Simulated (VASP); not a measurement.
Level of theory: PBE GGA, VASP's PBE PAW potentials (set 64) (plane waves; VASP).

VASP input:

INCAR:
```
NELM  =  100   # most electronic steps
LASPH  =  .TRUE.   # aspherical one-centre terms
ALGO  =  Fast   # Davidson, then RMM-DIIS
EDIFFG  =  -0.03   # ionic stop
NUPDOWN  =  2
LORBIT  =  10
ISPIN  =  2   # spin-polarised
SIGMA  =  0.05   # width (eV)
PREC  =  Normal
LCHARG  =  .FALSE.
LWAVE  =  .FALSE.
ENCUT  =  400
NELECT  =  568.0
NELMIN  =  4
ISMEAR  =  0   # Gaussian
LMAXMIX  =  4   # l cut-off of mixed one-centre charges
NSW  =  60   # most ionic steps
GGA  =  PE   # PBE
EDIFF  =  1E-5   # SCF stop (eV)
IBRION  =  2   # conjugate gradients
SYSTEM  =  Zn32Se31
ISIF  =  2
LREAL  =  Auto   # projection in real space or not
ISYM  =  0
MAGMOM  =  63*0.0317
```

**POSCAR**
```
Zn32Se31
1.0
 11.4825331932   0.0000000000   0.0000000000
  0.0000000000  11.4825331932   0.0000000000
  0.0000000000   0.0000000000  11.4825331932
Zn Se
32 31
Cart
  5.7412665966   0.0000000000   0.0000000000
  8.6118998949   2.8706332983   0.0000000000
  8.6118998949   0.0000000000   2.8706332983
  0.0000000000   0.0000000000   0.0000000000
  2.8706332983   2.8706332983   0.0000000000
  5.7412665966   5.7412665966   0.0000000000
  8.6118998949   8.6118998949   0.0000000000
  2.8706332983   0.0000000000   2.8706332983
  5.7166710105   2.8270341198   2.9138880008
  8.6166192160   5.7885861159   2.9108680946
  5.7412665966   0.0000000000   5.7412665966
  8.6570377329   2.9195029596   5.7211606810
  8.6118998949   0.0000000000   8.6118998949
  0.0000000000   5.7412665966   0.0000000000
  2.8706332983   8.6118998949   0.0000000000
  0.0000000000   2.8706332983   2.8706332983
  2.8706332983   5.7412665966   2.8706332983
  5.7412665966   8.6118998949   2.8706332983
  0.0000000000   0.0000000000   5.7412665966
  2.8706332983   2.8706332983   5.7412665966
  5.7535529071   5.7886894587   5.7580310951
  8.6118998949   8.6118998949   5.7412665966
  2.8706332983   0.0000000000   8.6118998949
  5.7412665966   2.8706332983   8.6118998949
  8.6118998949   5.7412665966   8.6118998949
  0.0000000000   8.6118998949   2.8706332983
  0.0000000000   5.7412665966   5.7412665966
  2.8706332983   8.6118998949   5.7412665966
  0.0000000000   2.8706332983   8.6118998949
  2.8706332983   5.7412665966   8.6118998949
  5.7412665966   8.6118998949   8.6118998949
  0.0000000000   8.6118998949   8.6118998949
  7.1765832457   1.4353166492   1.4353166492
 10.0472165441   4.3059499475   1.4353166492
 10.0472165441   1.4353166492   4.3059499475
  1.4353166492   1.4353166492   1.4353166492
  4.3059499475   4.3059499475   1.4353166492
  7.1765832457   7.1765832457   1.4353166492
 10.0472165441  10.0472165441   1.4353166492
  4.3059499475   1.4353166492   4.3059499475
 10.0472165441   7.1765832457   4.3059499475
  7.1765832457   1.4353166492   7.1765832457
 10.0472165441   4.3059499475   7.1765832457
 10.0472165441   1.4353166492  10.0472165441
  1.4353166492   7.1765832457   1.4353166492
  4.3059499475  10.0472165441   1.4353166492
  1.4353166492   4.3059499475   4.3059499475
  4.3059499475   7.1765832457   4.3059499475
  7.1765832457  10.0472165441   4.3059499475
  1.4353166492   1.4353166492   7.1765832457
  4.3059499475   4.3059499475   7.1765832457
  7.1765832457   7.1765832457   7.1765832457
 10.0472165441  10.0472165441   7.1765832457
  4.3059499475   1.4353166492  10.0472165441
  7.1765832457   4.3059499475  10.0472165441
 10.0472165441   7.1765832457  10.0472165441
  1.4353166492  10.0472165441   4.3059499475
  1.4353166492   7.1765832457   7.1765832457
  4.3059499475  10.0472165441   7.1765832457
  1.4353166492   4.3059499475  10.0472165441
  4.3059499475   7.1765832457  10.0472165441
  7.1765832457  10.0472165441  10.0472165441
  1.4353166492  10.0472165441  10.0472165441
```

**KPOINTS**
```
Regular mesh
0
gamma
1 1 1
0 0 0
```

POTCAR, in this order: Zn Se (PBE.64 set). Program: vasp_gam.

The run wrote:

OSZICAR:
```
...
RMM:   7    -0.187575795949E+03    0.42632E-06   -0.25846E-05   900   0.887E-03
   7 F= -.18757580E+03 E0= -.18755660E+03  d E =-.182036E+00  mag=     2.0000
       N       E                     dE             d eps       ncg     rms          rms(c)
DAV:   1    -0.187613755537E+03   -0.37959E-01   -0.35604E+01  1392   0.827E+00    0.712E-01
RMM:   2    -0.187634736984E+03   -0.20981E-01   -0.20982E-01  1364   0.846E-01    0.231E-01
RMM:   3    -0.187637159979E+03   -0.24230E-02   -0.24064E-02  1364   0.285E-01    0.184E-01
RMM:   4    -0.187637426561E+03   -0.26658E-03   -0.32057E-03  1390   0.123E-01    0.154E-01
RMM:   5    -0.187637482565E+03   -0.56004E-04   -0.95210E-04  1366   0.579E-02    0.322E-02
RMM:   6    -0.187637515315E+03   -0.32750E-04   -0.17256E-04  1323   0.244E-02    0.228E-02
RMM:   7    -0.187637511312E+03    0.40029E-05   -0.32558E-05   944   0.103E-02
   8 F= -.18763751E+03 E0= -.18761827E+03  d E =-.617154E-01  mag=     2.0000
       N       E                     dE             d eps       ncg     rms          rms(c)
DAV:   1    -0.187563189753E+03    0.74326E-01   -0.15895E+02  1380   0.178E+01    0.156E+00
RMM:   2    -0.187702683328E+03   -0.13949E+00   -0.14160E+00  1364   0.216E+00    0.503E-01
RMM:   3    -0.187714767714E+03   -0.12084E-01   -0.12774E-01  1365   0.674E-01    0.395E-01
RMM:   4    -0.187716190106E+03   -0.14224E-02   -0.16606E-02  1390   0.282E-01    0.339E-01
RMM:   5    -0.187716441763E+03   -0.25166E-03   -0.44382E-03  1365   0.126E-01    0.843E-02
RMM:   6    -0.187716640016E+03   -0.19825E-03   -0.10685E-03  1368   0.584E-02    0.548E-02
RMM:   7    -0.187716621788E+03    0.18228E-04   -0.17051E-04  1256   0.249E-02    0.297E-02
RMM:   8    -0.187716620198E+03    0.15901E-05   -0.24453E-04  1208   0.210E-02    0.157E-02
RMM:   9    -0.187716618398E+03    0.17999E-05   -0.26120E-05   929   0.113E-02
   9 F= -.18771662E+03 E0= -.18769734E+03  d E =-.140822E+00  mag=     2.0000
       N       E                     dE             d eps       ncg     rms          rms(c)
DAV:   1    -0.187710250348E+03    0.63699E-02   -0.17511E+01  1456   0.572E+00    0.500E-01
RMM:   2    -0.187719739983E+03   -0.94896E-02   -0.94478E-02  1364   0.555E-01    0.158E-01
RMM:   3    -0.187720937303E+03   -0.11973E-02   -0.11500E-02  1365   0.193E-01    0.127E-01
RMM:   4    -0.187721071792E+03   -0.13449E-03   -0.15242E-03  1392   0.821E-02    0.103E-01
RMM:   5    -0.187721110022E+03   -0.38231E-04   -0.43706E-04  1365   0.399E-02    0.223E-02
RMM:   6    -0.187721128832E+03   -0.18810E-04   -0.81948E-05  1077   0.165E-02    0.141E-02
RMM:   7    -0.187721128068E+03    0.76422E-06   -0.15081E-05   852   0.703E-03
  10 F= -.18772113E+03 E0= -.18770185E+03  d E =-.145332E+00  mag=     2.0000
       N       E                     dE             d eps       ncg     rms          rms(c)
DAV:   1    -0.187725158408E+03   -0.40296E-02   -0.68188E+01  1398   0.115E+01    0.705E-01
RMM:   2    -0.187762250762E+03   -0.37092E-01   -0.36553E-01  1364   0.110E+00    0.268E-01
RMM:   3    -0.187765834511E+03   -0.35837E-02   -0.35997E-02  1364   0.330E-01    0.209E-01
RMM:   4    -0.187766302075E+03   -0.46756E-03   -0.46097E-03  1391   0.143E-01    0.175E-01
RMM:   5    -0.187766442862E+03   -0.14079E-03   -0.14255E-03  1365   0.711E-02    0.363E-02
RMM:   6    -0.187766481603E+03   -0.38742E-04   -0.21631E-04  1354   0.288E-02    0.285E-02
RMM:   7    -0.187766471665E+03    0.99380E-05   -0.50170E-05   978   0.125E-02
  11 F= -.18776647E+03 E0= -.18774721E+03  d E =-.453436E-01  mag=     2.0000
       N       E                     dE             d eps       ncg     rms          rms(c)
DAV:   1    -0.187480147970E+03    0.28633E+00   -0.30551E+02  1380   0.252E+01    0.161E+00
RMM:   2    -0.187785585886E+03   -0.30544E+00   -0.30939E+00  1364   0.302E+00    0.604E-01
RMM:   3    -0.187806191921E+03   -0.20606E-01   -0.22503E-01  1370   0.847E-01    0.458E-01
RMM:   4    -0.187808585982E+03   -0.23941E-02   -0.26038E-02  1390   0.340E-01    0.381E-01
RMM:   5    -0.187808798033E+03   -0.21205E-03   -0.60443E-03  1364   0.158E-01    0.141E-01
RMM:   6    -0.187809029925E+03   -0.23189E-03   -0.19819E-03  1364   0.800E-02    0.701E-02
RMM:   7    -0.187808985212E+03    0.44713E-04   -0.30583E-04  1338   0.325E-02    0.372E-02
RMM:   8    -0.187808977410E+03    0.78019E-05   -0.28760E-04  1233   0.210E-02    0.144E-02
RMM:   9    -0.187808975303E+03    0.21072E-05   -0.32658E-05   946   0.117E-02
  12 F= -.18780898E+03 E0= -.18778976E+03  d E =-.878472E-01  mag=     2.0000
       N       E                     dE             d eps       ncg     rms          rms(c)
DAV:   1    -0.187801669655E+03    0.73078E-02   -0.20342E+01  1416   0.622E+00    0.399E-01
RMM:   2    -0.187810019758E+03   -0.83501E-02   -0.85824E-02  1364   0.549E-01    0.188E-01
RMM:   3    -0.187810770561E+03   -0.75080E-03   -0.10789E-02  1368   0.184E-01    0.113E-01
RMM:   4    -0.187810887793E+03   -0.11723E-03   -0.15880E-03  1396   0.795E-02    0.986E-02
RMM:   5    -0.187810875271E+03    0.12522E-04   -0.53730E-04  1364   0.425E-02    0.198E-02
RMM:   6    -0.187810875362E+03   -0.91743E-07   -0.67968E-05  1070   0.163E-02
  13 F= -.18781088E+03 E0= -.18779164E+03  d E =-.897473E-01  mag=     2.0000
       N       E                     dE             d eps       ncg     rms          rms(c)
DAV:   1    -0.187810157949E+03    0.71732E-03   -0.33338E+00  1440   0.250E+00    0.147E-01
RMM:   2    -0.187811312931E+03   -0.11550E-02   -0.11239E-02  1364   0.188E-01    0.522E-02
RMM:   3    -0.187811468989E+03   -0.15606E-03   -0.14699E-03  1364   0.663E-02    0.426E-02
RMM:   4    -0.187811482930E+03   -0.13941E-04   -0.19309E-04  1318   0.273E-02    0.308E-02
RMM:   5    -0.187811485248E+03   -0.23173E-05   -0.54511E-05  1047   0.137E-02
  14 F= -.18781149E+03 E0= -.18779226E+03  d E =-.903572E-01  mag=     2.0000
       N       E                     dE             d eps       ncg     rms          rms(c)
DAV:   1    -0.187817324076E+03   -0.58411E-02   -0.72778E+00  1369   0.456E+00    0.661E-01
RMM:   2    -0.187827649656E+03   -0.10326E-01   -0.11536E-01  1364   0.605E-01    0.216E-01
RMM:   3    -0.187828694799E+03   -0.10451E-02   -0.14111E-02  1364   0.227E-01    0.150E-01
RMM:   4    -0.187828755078E+03   -0.60279E-04   -0.22096E-03  1385   0.101E-01    0.119E-01
RMM:   5    -0.187828720503E+03    0.34575E-04   -0.57180E-04  1366   0.495E-02    0.374E-02
RMM:   6    -0.187828733935E+03   -0.13431E-04   -0.12469E-04  1303   0.198E-02    0.195E-02
RMM:   7    -0.187828733249E+03    0.68600E-06   -0.25310E-05   895   0.911E-03
  15 F= -.18782873E+03 E0= -.18780945E+03  d E =-.172480E-01  mag=     2.0000
       N       E                     dE             d eps       ncg     rms          rms(c)
DAV:   1    -0.187828851209E+03   -0.11727E-03   -0.31914E-01  1464   0.956E-01    0.138E-01
RMM:   2    -0.187829336802E+03   -0.48559E-03   -0.53571E-03  1364   0.137E-01    0.459E-02
RMM:   3    -0.187829382082E+03   -0.45280E-04   -0.65613E-04  1364   0.502E-02    0.334E-02
RMM:   4    -0.187829384946E+03   -0.28639E-05   -0.10655E-04  1354   0.228E-02    0.281E-02
RMM:   5    -0.187829383116E+03    0.18296E-05   -0.30794E-05   925   0.110E-02
  16 F= -.18782938E+03 E0= -.18781010E+03  d E =-.178979E-01  mag=     2.0000
       N       E                     dE             d eps       ncg     rms          rms(c)
DAV:   1    -0.187831787179E+03   -0.24022E-02   -0.16990E+00  1408   0.229E+00    0.242E-01
RMM:   2    -0.187833257049E+03   -0.14699E-02   -0.17342E-02  1364   0.236E-01    0.790E-02
RMM:   3    -0.187833439109E+03   -0.18206E-03   -0.22421E-03  1367   0.882E-02    0.649E-02
RMM:   4    -0.187833443554E+03   -0.44449E-05   -0.32608E-04  1387   0.394E-02    0.473E-02
RMM:   5    -0.187833439075E+03    0.44787E-05   -0.10588E-04  1298   0.202E-02    0.129E-02
RMM:   6    -0.187833441567E+03   -0.24919E-05   -0.20199E-05   858   0.806E-03
  17 F= -.18783344E+03 E0= -.18781416E+03  d E =-.405845E-02  mag=     2.0000
```

**OUTCAR**
```
------------------------ aborting loop because EDIFF is reached ----------------------------------------
  FORCE on cell =-STRESS in cart. coord.  units (eV):
  Direction    XX          YY          ZZ          XY          YZ          ZX
  --------------------------------------------------------------------------------------
  Total       -5.1025074     -5.1277072     -5.0925734     -0.0379123     -0.0091777     -0.0027880
  in kB       -5.3998426     -5.4265108     -5.3893296     -0.0401216     -0.0097125     -0.0029504
  external PRESSURE =      -5.4052277 kB  Pullay stress =       0.0000000 kB
  volume of cell :     1513.96
      direct lattice vectors                 reciprocal lattice vectors
    11.482533193  0.000000000  0.000000000     0.087088797  0.000000000  0.000000000
     0.000000000 11.482533193  0.000000000     0.000000000  0.087088797  0.000000000
     0.000000000  0.000000000 11.482533193     0.000000000  0.000000000  0.087088797
  FREE ENERGIE OF THE ION-ELECTRON SYSTEM (eV)
  ---------------------------------------------------
  free  energy   TOTEN  =      -187.8334415669 eV

  energy  without entropy=     -187.7948768998  energy(sigma->0) =     -187.81415923

 total charge

# of ion       s       p       d       tot
------------------------------------------
    1        0.523   0.417   9.779  10.718
    2        0.524   0.419   9.780  10.723
    3        0.524   0.419   9.780  10.723
    4        0.521   0.413   9.779  10.713
    5        0.522   0.417   9.779  10.718
    6        0.524   0.419   9.780  10.723
    7        0.522   0.417   9.779  10.718
    8        0.522   0.417   9.779  10.718
    9        0.568   0.389   9.774  10.731
   10        0.568   0.389   9.774  10.730
   11        0.524   0.419   9.780  10.723
   12        0.568   0.388   9.774  10.730
   13        0.523   0.417   9.779  10.718
   14        0.523   0.417   9.779  10.718
   15        0.521   0.413   9.779  10.713
   16        0.524   0.419   9.780  10.723
   17        0.524   0.418   9.780  10.722
   18        0.524   0.419   9.780  10.723
   19        0.522   0.417   9.779  10.718
   20        0.524   0.419   9.780  10.723
   21        0.568   0.388   9.774  10.730
   22        0.524   0.419   9.780  10.723
   23        0.521   0.413   9.779  10.713
   24        0.524   0.419   9.780  10.723
   25        0.524   0.419   9.780  10.723
   26        0.522   0.416   9.779  10.718
   27        0.524   0.419   9.780  10.723
   28        0.522   0.417   9.779  10.718
   29        0.522   0.417   9.779  10.718
   30        0.523   0.417   9.779  10.718
   31        0.523   0.417   9.779  10.718
   32        0.521   0.413   9.779  10.713
   33        1.441   2.404   0.027   3.872
   34        1.441   2.403   0.027   3.871
   35        1.441   2.403   0.027   3.871
   36        1.439   2.404   0.026   3.869
   37        1.441   2.403   0.027   3.872
   38        1.441   2.403   0.027   3.871
   39        1.439   2.404   0.026   3.869
   40        1.441   2.404   0.027   3.872
   41        1.441   2.403   0.027   3.871
   42        1.441   2.403   0.027   3.871
   43        1.441   2.403   0.027   3.871
   44        1.439   2.404   0.026   3.869
   45        1.439   2.403   0.026   3.868
   46        1.439   2.404   0.026   3.869
   47        1.437   2.413   0.028   3.878
   48        1.441   2.403   0.027   3.871
   49        1.437   2.413   0.028   3.878
   50        1.439   2.403   0.026   3.868
   51        1.441   2.403   0.027   3.872
   52        1.441   2.403   0.027   3.871
   53        1.439   2.403   0.026   3.869
   54        1.439   2.404   0.026   3.869
   55        1.437   2.413   0.028   3.878
   56        1.439   2.403   0.026   3.868
   57        1.438   2.406   0.027   3.871
   58        1.439   2.403   0.026   3.868
   59        1.439   2.404   0.026   3.869
   60        1.438   2.406   0.027   3.872
   61        1.439   2.403   0.026   3.868
   62        1.438   2.406   0.027   3.872
   63        1.438   2.403   0.026   3.867
--------------------------------------------------
tot         61.531  87.776 313.753 463.060

 magnetization (x)

# of ion       s       p       d       tot
------------------------------------------
    1        0.009   0.001   0.003   0.013
    2        0.010   0.001   0.003   0.015
    3        0.010   0.001   0.003   0.015
    4        0.010   0.001   0.004   0.014
    5        0.009   0.001   0.003   0.013
    6        0.010   0.001   0.003   0.015
    7        0.009   0.001   0.003   0.013
    8        0.009   0.001   0.003   0.013
    9        0.010   0.002   0.002   0.015
   10        0.010   0.002   0.002   0.015
   11        0.010   0.001   0.003   0.015
   12        0.010   0.002   0.002   0.015
   13        0.009   0.001   0.003   0.013
   14        0.009   0.001   0.003   0.013
   15        0.009   0.001   0.004   0.014
   16        0.010   0.001   0.003   0.015
   17        0.010   0.001   0.003   0.015
   18        0.010   0.001   0.003   0.015
...
```
(Selected blocks of OUTCAR.)

### CONTCAR
```
Zn32Se31
   1.00000000000000
    11.4825331932000001    0.0000000000000000    0.0000000000000000
     0.0000000000000000   11.4825331932000001    0.0000000000000000
     0.0000000000000000    0.0000000000000000   11.4825331932000001
  Zn              Se
    32    31
Direct
     0.5003453057032674    0.9991264049491624    0.9990147922216901
     0.7500933911766242    0.2499381407167373    0.9960596261158320
     0.7503687627949582    0.9960426692837451    0.2500056869096925
     0.0002195799408987    0.9998567963077813    0.9998935770692038
     0.2491410720588205    0.2503652654164376    0.9990479062749097
     0.5000479586769040    0.5002820642302414    0.9963087984260264
     0.7496948603357529    0.7512465738331111    0.9990355947365541
     0.2489354686527808    0.9991010082028038    0.2504604729382350
     0.4720492188309181    0.2219456656726065    0.2218441634492537
     0.7779677028385964    0.5277925533862828    0.2220571264038241
     0.4998377634282180    0.9960508889496029    0.5001659788792669
     0.7775961156653229    0.2223488453991875    0.5276836696650362
     0.7498571534838380    0.9992914795104147    0.7511033446999631
     0.0010757092011669    0.4998372208728300    0.9990688424607047
     0.2498070695262433    0.7502213723673720    0.9999061873798966
     0.0044261422699810    0.2499149304445351    0.2498070002808141
     0.2461187292513232    0.5003031090657555    0.2501233417422948
     0.4998503218910618    0.7545509446688824    0.2498620982298919
     0.0010906930199186    0.9992399967762945    0.4998143092461137
     0.2460879226740851    0.2499144642253356    0.5001689627968967
     0.4718333655095140    0.5282755611530515    0.5283612317546054
     0.7502118223166694    0.7543200043140508    0.5003625076935555
     0.2498562359788677    0.9999206699202305    0.7503061381458893
     0.4999027695180843    0.2500247911574243    0.7541981849198868
     0.7502503991463069    0.5003157311689516    0.7539942387504956
     0.0010147773664546    0.7509670166964711    0.2504431297804337
     0.0040575248157113    0.5004043994901006    0.5003001788119203
     0.2489683654209065    0.7513610090659376    0.4998810008005517
     0.0010048915301197    0.2504853924578667    0.7510978369068420
     0.2490104330325675    0.4997071937501743    0.7512961766083823
     0.5003309751507835    0.7511893708995950    0.7513582417567723
     0.0002089748069119    0.7502664705433965    0.7503183805242154
     0.6283727053733225    0.1235976959374098    0.1238570948048772
     0.8764490635934519    0.3717171221748599    0.1237196021291742
     0.8764286340169700    0.1240013829831076    0.3717546385523801
     0.1257098313950819    0.1248131437904776    0.1247184485696746
     0.3737804715873079    0.3783664579958945    0.1238452505343699
     0.6218924723603759    0.6265733987868121    0.1239630718323079
     0.8753296343093788    0.8744935979102164    0.1248283013584509
     0.3737854833937432    0.1238078448887842    0.3782479038037150
     0.8761774478988658    0.6263578490372191    0.3784120326841146
     0.6216899852295782    0.1238803587175109    0.6263424276325549
     0.8762744881277834    0.3783577055637327    0.6262524068395413
     0.8753005122497242    0.1249319019566603    0.8746354461957998
     0.1245345334286636    0.6252590993432997    0.1248724767752188
     0.3747010468160996    0.8757925572441052    0.1247470314039842
     0.1250494842080714    0.3751427289680429    0.3751507474855676
     0.3738419153794169    0.6266707670591241    0.3719329675995026
     0.6251025650386627    0.8751512071750670    0.3751154169459001
     0.1245301919771423    0.1249275628750177    0.6254097830707254
     0.3736754439328444    0.3717905715301278    0.6264717081413224
     0.6282994015194863    0.6266121828938399    0.6265733853636832
     0.8753308559870258    0.8758431668275384    0.6254151803804978
     0.3748436978366778    0.1248559938483937    0.8755831444917117
     0.6250729138906510    0.3751484219317814    0.8750818653406425
     0.8752464814537976    0.6253364442128476    0.8757408794450197
     0.1249460671585908    0.8751068386501917    0.3751019932749723
     0.1257709910848517    0.6253468982033643    0.6254422122900253
     0.3748739905253441    0.8746055858853811    0.6254587736214744
     0.1250256217152496    0.3750500480085479    0.8751762811063645
     0.3748354309335301    0.6252333678015006    0.8746894443702248
     0.6250901242797411    0.8752598684752669    0.8750208599997111
     0.1250470372849926    0.8750702244275073    0.8750704975768466
```

The cell is charged, with a uniform compensating background. The supercell is sampled at Γ alone, which is coarse: total energies, pressure and levels can be off, energies of defects by several tenths of an eV.

The cell is a supercell with a defect, built from ZnSe (zinc blende): vac_Se, charge +2. NUPDOWN = 2 holds it in a triplet, an excited state: the ground state of this doubly charged vacancy is a closed-shell singlet, so the energy and relaxed positions here aren't those of the ground state.
